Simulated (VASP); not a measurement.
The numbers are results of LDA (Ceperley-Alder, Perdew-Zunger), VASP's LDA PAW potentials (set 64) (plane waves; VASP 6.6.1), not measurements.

VASP input:

**POSCAR**
```
CdTe
1
    4.5335225255     0.0000000000     0.0000000000
    0.0000000000     4.5335225255     0.0000000000
    0.0000000000     0.0000000000     6.3987828563
Cd Te
2 2
Direct
  0.0000000000   0.0000000000   0.0000000000
  0.5000000000   0.5000000000   0.5000000000
  0.5000000000   0.0000000000   0.2500000000
  0.0000000000   0.5000000000   0.7500000000
```

**INCAR**
```
ALGO  =  Normal
EDIFF  =  1E-6
EDIFFG  =  -0.01
ENCUT  =  500
IBRION  =  2
ISIF  =  3
ISMEAR  =  0
LASPH  =  .TRUE.
LATTICE_CONSTRAINTS  =  .FALSE. .FALSE. .TRUE.
LCHARG  =  .FALSE.
LMAXMIX  =  4
LREAL  =  .FALSE.
LWAVE  =  .FALSE.
NELM  =  100
NSW  =  30
PREC  =  Accurate
SIGMA  =  0.05
SYSTEM  =  CdTe
```

### KPOINTS
```
kpoints
0
Gamma
5 5 4
0 0 0
```

POTCAR, in this order: Cd Te (LDA.64 set). Program: vasp_std.

Output

**OSZICAR**
```
       N       E                     dE             d eps       ncg     rms          rms(c)
DAV:   1     0.224398348488E+03    0.22440E+03   -0.16204E+04   800   0.139E+03
DAV:   2    -0.115619095820E+01   -0.22555E+03   -0.22097E+03   876   0.331E+02
DAV:   3    -0.124308542055E+02   -0.11275E+02   -0.11252E+02   924   0.753E+01
DAV:   4    -0.125744475231E+02   -0.14359E+00   -0.14356E+00  1042   0.752E+00
DAV:   5    -0.125759817470E+02   -0.15342E-02   -0.15342E-02   932   0.773E-01    0.886E+00
DAV:   6    -0.121331219338E+02    0.44286E+00   -0.10636E+00   898   0.114E+01    0.689E+00
DAV:   7    -0.120932319741E+02    0.39890E-01   -0.36990E-01   834   0.343E+00    0.224E+00
DAV:   8    -0.120882669839E+02    0.49650E-02   -0.37361E-02   876   0.227E+00    0.811E-01
DAV:   9    -0.120878614992E+02    0.40548E-03   -0.38918E-03   888   0.647E-01    0.227E-01
DAV:  10    -0.120877239320E+02    0.13757E-03   -0.54322E-04   870   0.230E-01    0.772E-02
DAV:  11    -0.120877209929E+02    0.29391E-05   -0.22370E-04   822   0.142E-01    0.249E-02
DAV:  12    -0.120877188211E+02    0.21717E-05   -0.22585E-05   900   0.524E-02    0.156E-02
DAV:  13    -0.120877195582E+02   -0.73709E-06   -0.32500E-06   780   0.839E-03
   1 F= -.12087720E+02 E0= -.12087720E+02  d E =-.120877E+02
       N       E                     dE             d eps       ncg     rms          rms(c)
DAV:   1    -0.120911980045E+02   -0.34792E-02   -0.98064E-02   828   0.299E+00    0.410E-01
DAV:   2    -0.120886104534E+02    0.25876E-02   -0.73772E-03   882   0.114E+00    0.153E-01
DAV:   3    -0.120882654092E+02    0.34504E-03   -0.66277E-04   864   0.218E-01    0.119E-01
DAV:   4    -0.120881636579E+02    0.10175E-03   -0.12599E-04   834   0.949E-02    0.197E-02
DAV:   5    -0.120881577504E+02    0.59075E-05   -0.23344E-05   888   0.553E-02    0.148E-02
DAV:   6    -0.120881578560E+02   -0.10555E-06   -0.34951E-06   718   0.179E-02
   2 F= -.12088158E+02 E0= -.12088158E+02  d E =-.438298E-03
       N       E                     dE             d eps       ncg     rms          rms(c)
DAV:   1    -0.120933286915E+02   -0.51709E-02   -0.16454E-01   828   0.386E+00    0.534E-01
DAV:   2    -0.120889704056E+02    0.43583E-02   -0.12378E-02   888   0.147E+00    0.197E-01
DAV:   3    -0.120883876257E+02    0.58278E-03   -0.11172E-03   834   0.283E-01    0.154E-01
DAV:   4    -0.120882161654E+02    0.17146E-03   -0.21195E-04   834   0.123E-01    0.255E-02
DAV:   5    -0.120882063680E+02    0.97975E-05   -0.38699E-05   894   0.711E-02    0.192E-02
DAV:   6    -0.120882065561E+02   -0.18814E-06   -0.59328E-06   828   0.230E-02
   3 F= -.12088207E+02 E0= -.12088207E+02  d E =-.486998E-03
```

File OUTCAR:
```
------------------------ aborting loop because EDIFF is reached ----------------------------------------
  FORCE on cell =-STRESS in cart. coord.  units (eV):
  Direction    XX          YY          ZZ          XY          YZ          ZX
  --------------------------------------------------------------------------------------
  Total        0.1048429      0.1048429     -0.0381306      0.0000000      0.0000000      0.0000000
  in kB        1.2694487      1.2694487     -0.4616894      0.0000000      0.0000000      0.0000000
  external PRESSURE =       0.6924027 kB  Pullay stress =       0.0000000 kB
  volume of cell :      132.32
      direct lattice vectors                 reciprocal lattice vectors
     4.533522525  0.000000000  0.000000000     0.220579030  0.000000000  0.000000000
     0.000000000  4.533522525  0.000000000     0.000000000  0.220579030  0.000000000
     0.000000000  0.000000000  6.438179208     0.000000000  0.000000000  0.155323418
  FREE ENERGIE OF THE ION-ELECTRON SYSTEM (eV)
  ---------------------------------------------------
  free  energy   TOTEN  =       -12.0882065561 eV

  energy  without entropy=      -12.0882065561  energy(sigma->0) =      -12.08820656

 reached required accuracy - stopping structural energy minimisation
```
(Selected blocks of OUTCAR.)

### CONTCAR
```
CdTe
   1.00000000000000
     4.5335225254999996    0.0000000000000000    0.0000000000000000
     0.0000000000000000    4.5335225254999996    0.0000000000000000
     0.0000000000000000    0.0000000000000000    6.4381792080549944
  Cd              Te
     2     2
Direct
     0.0000000000000000    0.0000000000000000    0.0000000000000000
     0.5000000000000000    0.5000000000000000    0.5000000000000000
     0.5000000000000000    0.0000000000000000    0.2500000000000000
     0.0000000000000000    0.5000000000000000    0.7500000000000000
```

The compound is CdTe in the zinc blende structure. This cell is a film held at an in-plane strain of +0 % and +0 %. Unstrained zinc blende is cubic, so c should be √2 times the in-plane edge. The relaxed c comes out slightly longer, and some stress remains: this small tetragonal distortion is a numerical artefact, not a property of CdTe. Symmetry was kept, so distortions that lower it aren't found.
